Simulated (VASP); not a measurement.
Output of a VASP run:

OSZICAR:
```
...
DAV:  12    -0.678474165711E+02    0.93831E-01   -0.28098E-02   507   0.134E+00    0.272E-01
DAV:  13    -0.676093058787E+02    0.23811E+00   -0.57944E-02   501   0.183E+00    0.435E-01
DAV:  14    -0.679830820871E+02   -0.37378E+00   -0.15294E-01   500   0.352E+00    0.310E-01
DAV:  15    -0.679837332001E+02   -0.65111E-03   -0.18871E-03   545   0.428E-01    0.301E-01
DAV:  16    -0.679820311257E+02    0.17021E-02   -0.18444E-03   507   0.473E-01    0.290E-01
DAV:  17    -0.679733108471E+02    0.87203E-02   -0.17633E-03   504   0.452E-01    0.369E-01
DAV:  18    -0.679732150518E+02    0.95795E-04   -0.40189E-04   613   0.300E-01    0.311E-01
DAV:  19    -0.679826101494E+02   -0.93951E-02   -0.38967E-03   550   0.101E+00    0.845E-01
DAV:  20    -0.679855605643E+02   -0.29504E-02   -0.27281E-03   502   0.553E-01    0.603E-01
DAV:  21    -0.679854807840E+02    0.79780E-04   -0.61424E-05   528   0.748E-02    0.581E-01
DAV:  22    -0.679857282593E+02   -0.24748E-03   -0.48228E-05   559   0.644E-02    0.572E-01
DAV:  23    -0.679860300054E+02   -0.30175E-03   -0.10974E-04   625   0.104E-01    0.589E-01
DAV:  24    -0.679860807233E+02   -0.50718E-04   -0.17819E-05   507   0.458E-02    0.567E-01
DAV:  25    -0.679860396652E+02    0.41058E-04   -0.34625E-06   454   0.198E-02    0.552E-01
DAV:  26    -0.679858683557E+02    0.17131E-03   -0.35201E-05   538   0.669E-02    0.509E-01
DAV:  27    -0.679856243996E+02    0.24396E-03   -0.11156E-04   518   0.925E-02    0.462E-01
DAV:  28    -0.679856055472E+02    0.18852E-04   -0.11652E-05   512   0.425E-02    0.436E-01
DAV:  29    -0.679856207977E+02   -0.15251E-04   -0.37973E-06   508   0.194E-02    0.430E-01
DAV:  30    -0.679853558106E+02    0.26499E-03   -0.22406E-04   575   0.153E-01    0.282E-01
DAV:  31    -0.679852056490E+02    0.15016E-03   -0.19505E-04   577   0.119E-01    0.186E-01
DAV:  32    -0.679850885307E+02    0.11712E-03   -0.17762E-04   578   0.105E-01    0.106E-01
DAV:  33    -0.679850418281E+02    0.46703E-04   -0.96590E-05   561   0.760E-02    0.530E-02
DAV:  34    -0.679850301101E+02    0.11718E-04   -0.26932E-05   586   0.417E-02    0.229E-02
DAV:  35    -0.679850297128E+02    0.39732E-06   -0.26586E-06   466   0.137E-02
   1 F= -.67985030E+02 E0= -.67985030E+02  d E =-.679850E+02
       N       E                     dE             d eps       ncg     rms          rms(c)
DAV:   1    -0.680313167124E+02   -0.46287E-01   -0.10050E+00   500   0.101E+01    0.163E+00
DAV:   2    -0.679894631236E+02    0.41854E-01   -0.16313E-01   502   0.360E+00    0.379E-01
DAV:   3    -0.679857029452E+02    0.37602E-02   -0.86752E-03   518   0.130E+00    0.376E-01
DAV:   4    -0.679858638668E+02   -0.16092E-03   -0.14996E-03   502   0.478E-01    0.249E-01
DAV:   5    -0.679761485313E+02    0.97153E-02   -0.37038E-03   502   0.623E-01    0.269E-02
DAV:   6    -0.679862258537E+02   -0.10077E-01   -0.18716E-03   502   0.483E-01    0.139E-02
DAV:   7    -0.679862427593E+02   -0.16906E-04   -0.31937E-05   550   0.705E-02    0.954E-03
DAV:   8    -0.679861902859E+02    0.52473E-04   -0.38348E-05   505   0.640E-02    0.830E-03
DAV:   9    -0.679862269662E+02   -0.36680E-04   -0.73493E-05   504   0.882E-02    0.439E-03
DAV:  10    -0.679862506945E+02   -0.23728E-04   -0.76187E-06   504   0.297E-02    0.257E-03
DAV:  11    -0.679862518545E+02   -0.11601E-05   -0.67293E-08   259   0.258E-03    0.207E-03
DAV:  12    -0.679862552321E+02   -0.33776E-05   -0.50974E-07   347   0.760E-03    0.957E-04
DAV:  13    -0.679862559811E+02   -0.74897E-06   -0.32738E-07   342   0.552E-03
   2 F= -.67986256E+02 E0= -.67986256E+02  d E =-.122627E-02
```

File OUTCAR:
```
------------------------ aborting loop because EDIFF is reached ----------------------------------------
  FORCE on cell =-STRESS in cart. coord.  units (eV):
  Direction    XX          YY          ZZ          XY          YZ          ZX
  --------------------------------------------------------------------------------------
  Total       -0.0885862     -0.0885862     -0.0885862      0.0000000      0.0000000     -0.0000000
  in kB       -1.5671519     -1.5671519     -1.5671519      0.0000000      0.0000000     -0.0000000
  external PRESSURE =      -1.5671519 kB  Pullay stress =       0.0000000 kB
  volume of cell :       90.57
      direct lattice vectors                 reciprocal lattice vectors
     4.490781170 -0.000000000 -0.000000000     0.222678408 -0.000000000  0.000000000
     0.000000000  4.490781170  0.000000000     0.000000000  0.222678408 -0.000000000
    -0.000000000  0.000000000  4.490781170     0.000000000 -0.000000000  0.222678408
 POSITION                                       TOTAL-FORCE (eV/Angst)
 -----------------------------------------------------------------------------------
      0.00000      0.00000      0.00000         0.000000     -0.000000      0.000000
      2.24539      2.24539      2.24539        -0.000000      0.000000      0.000000
     -0.00000      2.24539      2.24539        -0.000000      0.000000      0.000000
      2.24539      0.00000      2.24539        -0.000000      0.000000      0.000000
      2.24539      2.24539      0.00000         0.000000     -0.000000      0.000000
 -----------------------------------------------------------------------------------
    total drift:                                0.000000      0.000000      0.000000
  FREE ENERGIE OF THE ION-ELECTRON SYSTEM (eV)
  ---------------------------------------------------
  free  energy   TOTEN  =       -67.9862559811 eV

  energy  without entropy=      -67.9862559811  energy(sigma->0) =      -67.98625598

 reached required accuracy - stopping structural energy minimisation
```
(Selected blocks of OUTCAR.)

**POSCAR**
```
CsCdF3
1
    4.4748396762    -0.0000000000    -0.0000000000
   -0.0000000000     4.4748396762    -0.0000000000
    0.0000000000     0.0000000000     4.4748396762
Cs Cd F
1 1 3
Direct
  0.0000000000   0.0000000000   0.0000000000
  0.5000000000   0.5000000000   0.5000000000
  0.0000000000   0.5000000000   0.5000000000
  0.5000000000   0.0000000000   0.5000000000
  0.5000000000   0.5000000000   0.0000000000
```

**Question.** Write an INCAR and KPOINTS that could have produced this output.

**Answer.** Several could match; the one computed here: the input of the run itself, r2SCAN meta-GGA, plane waves, VASP's PBE PAW potentials (set 64).

KPOINTS:
```
kpoints
0
G
5 5 5
```

INCAR:
```
SYSTEM=CsCdF3
PREC=Accurate; ENCUT=520; LREAL=F
LASPH=T
EDIFF=1E-6; NELM=100; ALGO=Normal
LMAXMIX=4; LMIXTAU=T
ISMEAR=0; SIGMA=0.05
METAGGA=R2SCAN
IBRION=2; NSW=60; ISIF=3
EDIFFG=-0.02
LWAVE=F; LCHARG=F
```

POTCAR, in this order: Cs_sv Cd F (PBE.64 set). Program: vasp_std.

The structure comes from a computed database's CsCdF3 entry (Pm-3m); how it stands against other phases isn't given here. This run relaxes it. Symmetry was kept, so distortions that lower it aren't found. The start is the result of an earlier pass.
